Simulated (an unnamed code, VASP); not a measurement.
**BeInCl3 in two plane-wave programs**

One calculation is typed for both programs; each brings its own data sets. How far apart do they land? The cell is generated by rule, not measured, and may not be a known phase. The cell is taken from a series of runs on this material, whose earlier steps may have relaxed, scaled, displaced or heated it; both programs get it as it stands.

Main program and level: unnamed code; plane waves, with VASP 6.6.1 beside it; PBEsol.

The structure was built from a prototype and need not be the compound's stable phase.

### Step 1. The structure

It takes space group Amm2 (No. 38, orthorhombic). The conventional cell has a = 3.421 Å, b = 8.466 Å, c = 7.920 Å, α = 90.00°, β = 90.00°, γ = 90.00°. In has 4 Cl at 3.07 Å and 2 In at 3.42 Å nearest. Be has 4 Cl at 1.99 to 2.08 Å nearest. Nearest to Cl lie 1 Be at 1.99 Å and 2 In at 3.07 Å. Cl has 2 Be at 2.08 Å nearest. Farther neighbours and most contacts between anions are not listed.

### Step 2. The unnamed code: zone-centre phonons, PBEsol

The unnamed code runs on its PAW soft_1 files.

Second derivatives magnify differences that forces hide, and they need a tight electronic threshold.

input.yaml reads:

```yaml
crystal:
  lattice:
    - [3.420587943, 0.0, 0.0]
    - [0.0, 4.2328921322, 3.959789883]
    - [0.0, -4.2328921322, 3.959789883]
  atoms:
    - { symbol: In, position: [0.0, 0.9978223531, 0.9978223531] }
    - { symbol: Be, position: [0.5, 0.6023493928, 0.6023493928] }
    - { symbol: Cl, position: [0.5, 0.5577859097, 0.9397195685] }
    - { symbol: Cl, position: [0.5, 0.9397195685, 0.5577859097] }
    - { symbol: Cl, position: [0.0, 0.4531462288, 0.4531462288] }
kpoints:
  mp_grid: { grid: [8, 4, 4] }
hamiltonian:
  xc: pbesol
  pseudopotentials: { kind: paw, paw: { folder: soft_1 }, xc_functional: pbe }
scf:
  occupations: { method: fixed }
output:
  eigenvalues: true
phonons:
  method: dfpt
  dielectric: true
  rigid_motions: translations
```

On the command line:

```bash
$ dft run input.yaml --threads 8 --pin off --max-ram 16384MiB --backend cpu --events-out ev --progress --plain --runs-dir out
```

Numbers of over 12 decimals in the logs are rounded to 6 here.

The log of the run:

```text
Engine: dft, x86_64-unknown-linux-gnu
Pseudopotentials: kind: paw
Pseudopotential: In, paw, valence charge 13, recommended cutoff 420 eV (normal), soft_1/In.paw
Pseudopotential: Be, paw, valence charge 2, recommended cutoff 420 eV (normal), soft_1/Be.paw
Pseudopotential: Cl, paw, valence charge 7, recommended cutoff 420 eV (normal), soft_1/Cl.paw
Functional definition: PBEsol
  exchange = pbesol_x
  correlation = pbesol_c
Crystal: 5 atoms, lattice volume = 114.667 Å³
Basis set: ecut = 420 eV, 2229 PW (Γ), exchange–correlation on 48×80×80 points (8 copies of the dense FFT grid, shifted against one another)
Bands: 23, of which v1, the nominal top of the filled ones, is band 18 counted from 1 (17 counted from 0)
Symmetry: 4 space group operations
k-points: 68 of 128 (irreducible under 1 space group operation, time reversal used)
Non-local potential: In, projectors of the file, l = 0: 2, l = 1: 2, l = 2: 2, l = 3: 1
Non-local potential: Be, projectors of the file, l = 0: 2, l = 1: 2, l = 2: 1
Non-local potential: Cl, projectors of the file, l = 0: 2, l = 1: 2, l = 2: 1
PAW form: soft (Blöchl's): semilocal exchange-correlation on the pseudo side does not see the compensation charge
PAW frozen core: In, regenerated for the run's functional, and the local potential with it (the file was generated under x = pbe(κ = 0.804, μ = 0.219515), c = pbe(β = 0.066725))
PAW frozen core: Be, regenerated for the run's functional, and the local potential with it (the file was generated under x = pbe(κ = 0.804, μ = 0.219515), c = pbe(β = 0.066725))
PAW frozen core: Cl, regenerated for the run's functional, and the local potential with it (the file was generated under x = pbe(κ = 0.804, μ = 0.219515), c = pbe(β = 0.066725))
PAW one-centre angular grid: In, 590 points (default); XC on 64 Gauss nodes
PAW one-centre angular grid: Be, 110 points (default); XC on 64 Gauss nodes
PAW one-centre angular grid: Cl, 110 points (default); XC on 64 Gauss nodes
Initial density: superposition of atomic densities (chi_scale 0.1, normalization cell, long waves kept (reshape's long-wave potential 0.19 eV rms))
Initial wavefunctions: pseudopotential atomic-orbital guess
Functional: x = pbesol(κ = 0.804, μ = 0.123457), c = pbesol(β = 0.046)
SCF iter   1: F=—  HF=-8805.605715 eV  |F-HF|=—  |Δ(HF+E_count)|=         —  Δρ=4.32e-2  dr2=4.16e0  ethr=3.10e-3  ⟨swp⟩=5.5  Hψ=7121  notcnv=0  defer=165
preconditioner: auto → Resta (q_TF=auto, 2.249 Å⁻¹)  ε∞=3.4  [insulator: Δε(μ)=0.503 eV  Ē_g=13.498 eV  n_scr=22 (ndim 8)  ℏωp=20.8 eV  f_vac=0.000  ε∞_Penn≈3.4]
SCF iter   2: F=—  HF=-8804.195996 eV  |F-HF|=—  |Δ(HF+E_count)|=    1.41e0  Δρ=1.51e-2  dr2=6.44e-1  ethr=3.10e-3  ⟨swp⟩=3.0  Hψ=3710  notcnv=0  defer=176
SCF iter   3: F=—  HF=-8803.944345 eV  |F-HF|=—  |Δ(HF+E_count)|=   2.52e-1  Δρ=5.15e-3  dr2=7.98e-2  ethr=1.79e-3  ⟨swp⟩=3.9  Hψ=3271  notcnv=0  defer=198
SCF iter   4: F=—  HF=-8803.910882 eV  |F-HF|=—  |Δ(HF+E_count)|=   3.35e-2  Δρ=1.08e-3  dr2=2.69e-3  ethr=2.22e-4  ⟨swp⟩=3.9  Hψ=2952  notcnv=0  defer=201
SCF iter   5: F=—  HF=-8803.910882 eV  |F-HF|=—  |Δ(HF+E_count)|=   1.75e-8  Δρ=4.70e-4  dr2=2.94e-4  ethr=7.46e-6  ⟨swp⟩=2.6  Hψ=2997  notcnv=0  defer=202
SCF iter   6: F=—  HF=-8803.911019 eV  |F-HF|=—  |Δ(HF+E_count)|=   1.37e-4  Δρ=1.00e-4  dr2=1.29e-5  ethr=8.15e-7  ⟨swp⟩=2.3  Hψ=2855  notcnv=0  defer=204
SCF iter   7: F=—  HF=-8803.911024 eV  |F-HF|=—  |Δ(HF+E_count)|=   5.35e-6  Δρ=2.49e-5  dr2=9.16e-7  ethr=3.57e-8  ⟨swp⟩=2.0  Hψ=2509  notcnv=0  defer=199
SCF iter   8: F=—  HF=-8803.911025 eV  |F-HF|=—  |Δ(HF+E_count)|=   7.32e-7  Δρ=5.39e-6  dr2=3.78e-8  ethr=2.54e-9  ⟨swp⟩=2.0  Hψ=2549  notcnv=0  defer=175
SCF iter   9: F=—  HF=-8803.911025 eV  |F-HF|=—  |Δ(HF+E_count)|=   3.58e-8  Δρ=1.54e-6  dr2=2.90e-9  ethr=1.05e-10  ⟨swp⟩=2.0  Hψ=2714  notcnv=0  defer=175
SCF iter  10: F=—  HF=-8803.911025 eV  |F-HF|=—  |Δ(HF+E_count)|=  4.40e-10  Δρ=3.73e-7  dr2=1.77e-10  ethr=8.07e-12  ⟨swp⟩=2.0  Hψ=2715  notcnv=0  defer=175
SCF iter  11: F=-8803.911025 eV  HF=-8803.911025 eV  |F-HF|=5.46e-12  |Δ(HF+E_count)|=  1.33e-10  Δρ=1.29e-7  dr2=2.95e-11  ethr=1.00e-12  ⟨swp⟩=16.0  Hψ=12175  notcnv=0
SCF 1 converged in 11 iterations: F = -8803.911025 eV  dr2 = 2.95e-11
  greatest PAW one-centre occupation: 0.984 electrons in one spin orbital (limit 2), on the In atom at site 0 (counted from 0), in its partial waves of l = 2
NSCF: frozen V_eff on 2 k-points
DFPT response loops at Γ: preconditioner auto → Resta (q_TF=auto, 2.249 Å⁻¹)  ε∞=6.4 (no band partly filled); β = 1.00, the filter's whole step (`scf.mixing.beta` (0.50) is not read by the response loops at its default; to damp them type it under 1.00, their step now; it binds the ground state too); Broyden in place of MSR1
── the response to a field inside a basis, on 10×6×6 k-points: an SCF that follows is theirs, and a resumed run solves both again ──
Bands: 19, of which v1, the nominal top of the filled ones, is band 18 counted from 1 (17 counted from 0)
k-points: 60
Initial density: handed on by an earlier stage of this run
Initial wavefunctions: pseudopotential atomic-orbital guess (no wavefunctions were taken with the density)
Eigensolver: Dense (60 Hₖ)
SCF iter   1: F=—  HF=-8803.901869 eV  |F-HF|=—  |Δ(HF+E_count)|=         —  Δρ=1.39e-4  dr2=4.02e-6  ethr=1.00e-1
preconditioner: auto → Resta (q_TF=auto, 2.249 Å⁻¹)  ε∞=4.6  [insulator: Δε(μ)=1.621 eV  Ē_g=11.019 eV  n_scr=22 (ndim 8)  ℏωp=20.8 eV  f_vac=0.004  ε∞_Penn≈4.6]
SCF iter   2: F=—  HF=-8803.901872 eV  |F-HF|=—  |Δ(HF+E_count)|=   3.32e-6  Δρ=7.25e-5  dr2=1.16e-6  ethr=1.12e-8
SCF iter   3: F=-8803.901874 eV  HF=-8803.901874 eV  |F-HF|=1.55e-8  |Δ(HF+E_count)|=   1.55e-6  Δρ=8.48e-6  dr2=3.52e-8  ethr=3.22e-9
SCF 1 converged in 3 iterations: F = -8803.901874 eV  dr2 = 3.52e-8
DFPT response loops at Γ: preconditioner auto → Resta (q_TF=auto, 2.249 Å⁻¹)  ε∞=6.1 (no band partly filled); β = 1.00, the filter's whole step (`scf.mixing.beta` (0.50) is not read by the response loops at its default; to damp them type it under 1.00, their step now; it binds the ground state too); Broyden in place of MSR1
WARN: field response: ε∞ stands inside a basis, on 10×6×6 points; the force constants stand on the 8×4×4 k-mesh, whose period is 9.19 times the interband length at k = (-0.5000, 0.0000, 0.0000), direct gap 1.443 eV, under 14: take them and everything formed from them as unconverged, and compare with a denser kpoints.mp_grid
SCF converged after 11 iterations
Free energy (F): -8803.911025 eV
Harris-Foulkes:  -8803.911025 eV  (|F-HF|=5.46e-12)
Internal energy: -8803.911025 eV  (E = F + TS)
E sigma→0 (E₀):  -8803.911025 eV
Fermi energy:    3.884157 eV
--- Per-component energies (eV) ---
  E_band       = -137.749822
  E_kinetic    = 691.133633
  E_local      = -1984.658705  (includes V_loc(G=0)·N_el)
  E_nonlocal   = 427.262732
  E_hartree    = 732.650941
  E_xc         = -481.555937
  E_vxc        = -458.512665  (∫ρ·V_xc dr)
  E_paw        = -6113.235580  (= ΣΔE_a)
  E_vpaw       = -278.277181  (= ΣTr[D̂ρ^β])
  E_aug_tail   = 0.000484  (compensation charges beyond the density's cutoff)
  E_ewald      = -2075.989324
  E_core_change = 0.480731  (= ΣΔE_core)
  E_smearing   = -0.000000  (= −TS)
  E_closure    = -0.000000  (closes the sum)
  Σ components = -8803.911025   (vs F -8803.911025, Δ=0.00e0)
--- Band table (eV; the first three rows and the last of 68) ---
  k-point 0: bands = [... 14 lower, 1.9889, 2.6277, 2.7140, 2.8710, 8.6717, 8.8041, 8.8074, 10.3435, ... 1 higher]
  k-point 1: bands = [... 14 lower, 2.3749, 2.5227, 2.6732, 2.8645, 7.8017, 8.6730, 8.8046, 10.9335, ... 1 higher]
  k-point 2: bands = [... 14 lower, 2.2588, 2.6246, 2.8652, 3.0618, 6.9951, 8.6149, 8.8354, 11.3972, ... 1 higher]
  k-point 67: bands = [... 14 lower, 1.1776, 2.1870, 2.3556, 2.9951, 6.6637, 9.4150, 9.4342, 9.4988, ... 1 higher]
--- Phonons (Γ-DFPT): 12 representative perturbations + reference, on 68 of 128 k-points (Σ response iterations 40) ---
  k mesh reduced under 1 symmetry operation, with k and −k counted as one. Each operation leaves every solved perturbation unchanged. A smaller set is not considered because the run solves the response to a homogeneous field
  ASR residual: 1.249e-4 → 0.000e0 eV/Å²; symmetrization residual: 1.670e-6 eV/Å²
  ASR residual per site (eV/Å²): 7.92e-6 1.25e-4 7.99e-5 7.99e-5 1.21e-4
  Γ frequencies (cm⁻¹): 0.00 0.00 0.00 10.03 32.87 58.00 78.19 87.43 157.28 179.45 201.33 297.27 394.49 584.66 595.63
  ε∞ (high-frequency dielectric tensor):
        5.530425     0.000000     0.000000
        0.000000     3.945534     0.000000
        0.000000     0.000000     4.177941
  ε⁰ (static dielectric tensor: ions relaxed, cell fixed):
       36.659091    -0.000000     0.000000
       -0.000000    49.219271    -0.000000
        0.000000    -0.000000    11.553807
  ε⁰ − ε∞ (ionic part):
       31.128666    -0.000000     0.000000
       -0.000000    45.273738    -0.000000
        0.000000    -0.000000     7.375866
  softest optical mode at Γ: 10.03 cm⁻¹; the repairs (sum rule, projections) moved no ω² at Γ by more than (2.14 cm⁻¹)²
  Born effective charges Z* (e; rows j = field, columns β = displacement):
    site 0:
         2.04372    0.00000    0.00000
         0.00000    1.86137    0.00000
         0.00000    0.00000    2.25198
    site 1:
         1.94846    0.00000    0.00000
         0.00000    1.34965    0.00000
         0.00000    0.00000    1.67443
    site 2:
        -1.18698    0.00000    0.00000
         0.00000   -1.41521   -0.38885
         0.00000   -0.21427   -1.42758
    site 3:
        -1.18698   -0.00000    0.00000
         0.00000   -1.41521    0.38885
         0.00000    0.21427   -1.42758
    site 4:
        -1.61822    0.00000    0.00000
         0.00000   -0.38060    0.00000
         0.00000    0.00000   -1.07126
  Z* charge neutrality: 3.454e-3 e pre-enforcement
  solved inside a basis spanned on kpoints, on 10×6×6 k-points transformed towards the longest dipole: ε∞ is read to err by 2.1e-2, Z* by 2.1e-2 e (field_mesh: kpoints solves on kpoints); Z* is corrected for what the basis lacks
  optical modes at Γ without the LO–TO term, one row a degenerate level:
      ω (cm⁻¹)  modes    IR ((D/Å)²/amu)
[...]
optical modes at Γ + LO–TO along q̂ = [1.0000, 0.0000, 0.0000]:
      ω (cm⁻¹)  modes    IR ((D/Å)²/amu)
[...]
optical modes at Γ + LO–TO along q̂ = [0.0000, 1.0000, 0.0000]:
      ω (cm⁻¹)  modes    IR ((D/Å)²/amu)
[...]
optical modes at Γ + LO–TO along q̂ = [0.0000, 0.0000, 1.0000]:
      ω (cm⁻¹)  modes    IR ((D/Å)²/amu)
[...]
114.36      1             1.1010
        157.28      1             0.6592
        193.19      1             1.3084
        201.33      1             0.1663
        297.85      1             0.0800
        394.49      1            11.7391
        584.66      1             6.2240
        627.88      1             9.1663
```

Run time: 26 s. Hardware: 8 threads of Intel Xeon Platinum 8581C at 2.30GHz (Emerald Rapids), shared host; peak memory 1.2 GiB.

Reading the cycles: dr2 is the Hartree energy of the density residual (eV), the measure of convergence; HF is the Harris–Foulkes estimate of the energy, which meets the free energy F at convergence.

(Continued in part 2 of 3.)

[Lines on the potential files, build, host, timing and source positions are cut from VASP's logs without a mark.]

[Logs are printed without paths, hosts, clocks, repeated set-up lines and the standing remarks that a program may print on its own settings, such as how far it seeks lower states.]

[Hosts, paths, dates, database ids (printed as entryN), source tags and the programs' standing remarks are cut or masked in the printed files.]

[VASP runs that did not converge can be left out without a line of their own.]
